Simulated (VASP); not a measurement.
These are HSE06 screened hybrid, VASP's PBE PAW potentials (set 64) (plane waves; VASP 6.6.1) values and carry that method's errors.

VASP ran on this input.

### INCAR
```
SYSTEM = SiC
PREC = Accurate
ENCUT = 520
EDIFF = 1E-6
NELM = 60
ALGO = Normal
LREAL = .FALSE.
LASPH = .TRUE.
ISMEAR = 0
SIGMA = 0.05
GGA = PE
HFSCREEN = 0.2
AEXX = 0.25
LHFCALC = .TRUE.
PRECFOCK = Fast
ISYM = 3
LWAVE = .FALSE.
LCHARG = .FALSE.
ISIF = 2
```

### KPOINTS
```
K-points
0
gamma
  8 8 8
0 0 0
```

### POSCAR
```
SiC
1
    0.0000000000     2.1675801118     2.1675801118
    2.1675801118     0.0000000000     2.1675801118
    2.1675801118     2.1675801118     0.0000000000
Si C
1 1
Direct
  0.0000000000   0.0000000000   0.0000000000
  0.2500000000   0.2500000000   0.2500000000
```

POTCAR, in this order: Si C (PBE.64 set). Program: vasp_std. Read from the step before: WAVECAR.

The run wrote:

File OSZICAR:
```
       N       E                     dE             d eps       ncg     rms          rms(c)
DAV:   1    -0.174602363866E+02   -0.17460E+02   -0.35374E-01   480   0.501E+00    0.292E+00
DAV:   2    -0.174616381214E+02   -0.14017E-02   -0.39353E-03   680   0.619E-01    0.188E+00
DAV:   3    -0.174611088408E+02    0.52928E-03   -0.27053E-04   680   0.133E-01    0.109E+00
DAV:   4    -0.174609332860E+02    0.17555E-03   -0.85681E-05   568   0.746E-02    0.619E-01
DAV:   5    -0.174608769548E+02    0.56331E-04   -0.24071E-05   552   0.431E-02    0.353E-01
DAV:   6    -0.174608582937E+02    0.18661E-04   -0.71270E-06   584   0.251E-02    0.201E-01
DAV:   7    -0.174608524491E+02    0.58446E-05   -0.21276E-06   504   0.141E-02    0.115E-01
DAV:   8    -0.174608505473E+02    0.19018E-05   -0.66895E-07   264   0.814E-03    0.665E-02
DAV:   9    -0.174608499069E+02    0.64044E-06   -0.29860E-07   232   0.575E-03
   1 F= -.17460850E+02 E0= -.17460850E+02  d E =-.536162E-15
```

**OUTCAR**
```
------------------------ aborting loop because EDIFF is reached ----------------------------------------
  FORCE on cell =-STRESS in cart. coord.  units (eV):
  Direction    XX          YY          ZZ          XY          YZ          ZX
  --------------------------------------------------------------------------------------
  Total        0.2335242      0.2335242      0.2335242      0.0000000     -0.0000000      0.0000000
  in kB       18.3690616     18.3690616     18.3690616      0.0000000     -0.0000000      0.0000000
  external PRESSURE =      18.3690616 kB  Pullay stress =       0.0000000 kB
  volume of cell :       20.37
      direct lattice vectors                 reciprocal lattice vectors
     0.000000000  2.167580112  2.167580112    -0.230671982  0.230671982  0.230671982
     2.167580112  0.000000000  2.167580112     0.230671982 -0.230671982  0.230671982
     2.167580112  2.167580112  0.000000000     0.230671982  0.230671982 -0.230671982
  FREE ENERGIE OF THE ION-ELECTRON SYSTEM (eV)
  ---------------------------------------------------
  free  energy   TOTEN  =       -17.4608499069 eV

  energy  without entropy=      -17.4608499069  energy(sigma->0) =      -17.46084991

  exchange ACFDT corr.  =         0.00000000  see jH, gK, PRB 81, 115126
```
(Selected blocks of OUTCAR.)

The compound is SiC in the zinc blende structure. This cell is one point of a volume scan, at 0.97 of the reference volume. The cell's shape comes from a PBE relaxation.
